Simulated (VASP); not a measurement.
Data:

```
YN
1.0
    0.00000     2.45244     2.45244
    2.45244     0.00000     2.45244
    2.45244     2.45244     0.00000
Y N
1 1
Direct
  0.00000   0.00000   0.00000
  0.50000   0.50000   0.50000
```

Method: PBE GGA, VASP's PBE PAW potentials (set 64) (plane waves; VASP). Numerical set-up: 600 eV cut-off, 8×8×8 Γ-centred mesh, Gaussian smearing of 0.050 eV, potentials Y_sv N.

Each row applies one change to this cell, which was relaxed at other settings and keeps the small stress of the first row; at a fixed cut-off the stress holds a Pulay part, so it need not integrate to ΔE exactly. Stress is in GPa, positive when the cell is compressed; gaps are those on the k-mesh, and 0.00 means metallic.

```csv
change,ΔE (meV/atom),σxx,σyy,σzz,"largest shear component, with its sign (GPa)",largest force (eV/Å),gap (eV)
none,0.0,-0.11,-0.11,-0.11,0.00,0.000,0.20
uniaxial strain of +4.0 % along x,19.4,-9.89,-3.13,-3.13,0.00,0.000,0.19
uniaxial strain of +1.5 % along z,3.0,-1.30,-1.30,-4.40,0.00,0.000,0.19
biaxial strain of +4.0 % in the xy plane,50.0,-12.29,-12.29,-6.14,0.00,0.000,0.16
shear strain γ_xz = -4.0 %,9.2,-0.01,-0.25,-0.01,4.98,0.000,0.10
isotropic strain of +0.5 %,1.5,-2.42,-2.42,-2.42,0.00,0.000,0.23
atom 2 (N) moved by -0.150 Å along y,(withheld),(withheld),(withheld),(withheld),(withheld),(withheld),(withheld)
isotropic strain of +1.5 %,(withheld),(withheld),(withheld),(withheld),(withheld),(withheld),(withheld)
isotropic strain of -4.0 %,120.8,25.01,25.01,25.01,0.00,0.000,0.00
```

Task: Fill in the missing entries.

Result: 
- atom 2 (N) moved by -0.150 Å along y, ΔE (meV/atom): 11.4
- atom 2 (N) moved by -0.150 Å along y, σxx: -0.71
- atom 2 (N) moved by -0.150 Å along y, σyy: 3.59
- atom 2 (N) moved by -0.150 Å along y, σzz: -0.71
- atom 2 (N) moved by -0.150 Å along y, largest shear component, with its sign (GPa): 0.00
- atom 2 (N) moved by -0.150 Å along y, largest force (eV/Å): 0.413
- atom 2 (N) moved by -0.150 Å along y, gap (eV): 0.36
- isotropic strain of +1.5 %, ΔE (meV/atom): 14.0
- isotropic strain of +1.5 %, σxx: -6.58
- isotropic strain of +1.5 %, σyy: -6.58
- isotropic strain of +1.5 %, σzz: -6.58
- isotropic strain of +1.5 %, largest shear component, with its sign (GPa): 0.00
- isotropic strain of +1.5 %, largest force (eV/Å): 0.000
- isotropic strain of +1.5 %, gap (eV): 0.27

Failed runs are left out, and for metals the shear rows, which the mesh's noise covers.

The compound is YN in the rock salt structure.
